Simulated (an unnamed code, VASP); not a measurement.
## Two plane-wave programs on In2AsN

```
N In As
1.0
     4.08158    0.00000    0.00000
     0.00000    4.08158    0.00000
     0.00000    0.00000    5.24210
N In As
1 2 1
Direct
  0.00000 0.00000 0.00000
  0.00000 0.50000 0.80458
  0.50000 0.00000 0.19542
  0.50000 0.50000 0.50000
```

Change from the starting cell: epitaxial_xy strain +3.9%.

Alike in both runs: task single point; functional r2SCAN; k mesh 6 × 6 × 6; occupations fermi-dirac, width 0.02 eV; no spin polarisation.

|  | VASP | unnamed code |
| --- | --- | --- |
| version | VASP 6.6.1 | unnamed code |
| potentials or method | VASP PAW PBE potentials, release 64 (N, In_d, As) | plane waves, PAW |
| plane-wave cutoff (eV) | 520 | 500 |
| valence electrons in the cell | 36 | 46 |

|  | VASP | unnamed code | unnamed code less VASP |
| --- | --- | --- | --- |
| pressure (GPa) | -2.3 | -2.4 | -0.13 |
| largest component of the traceless stress (GPa) | 2.37 | 2.43 | +0.059 |
| rms of the force components (eV/Å) | 0.015 | 0.002 | -0.0136 |

The functional is the same, so the differences come from potentials, cutoffs and numerics. The two sets of potentials don't hold the same shells in valence.

Caveats: the PAW data sets were made with another functional, which shifts forces and pressure a little (VASP).

Run times:

|  | VASP | unnamed code |
| --- | --- | --- |
| wall time | not given | 6.9 s |
| run on | 1 core | 4 threads |
| processor | Intel Xeon Platinum 8259CL (Skylake/Cascade Lake) | Arm Neoverse V2 |
| launch command | `mpirun -np 1 vasp_std > vasp.out` | `dft run input.yaml --threads 4 --pin off --max-ram 3686MiB --backend cpu --events-out ev --progress --plain --runs-dir out` |

Each run was timed once on a shared host, so it is rough. A time includes anything else that the run computed. The unnamed code was a development build.
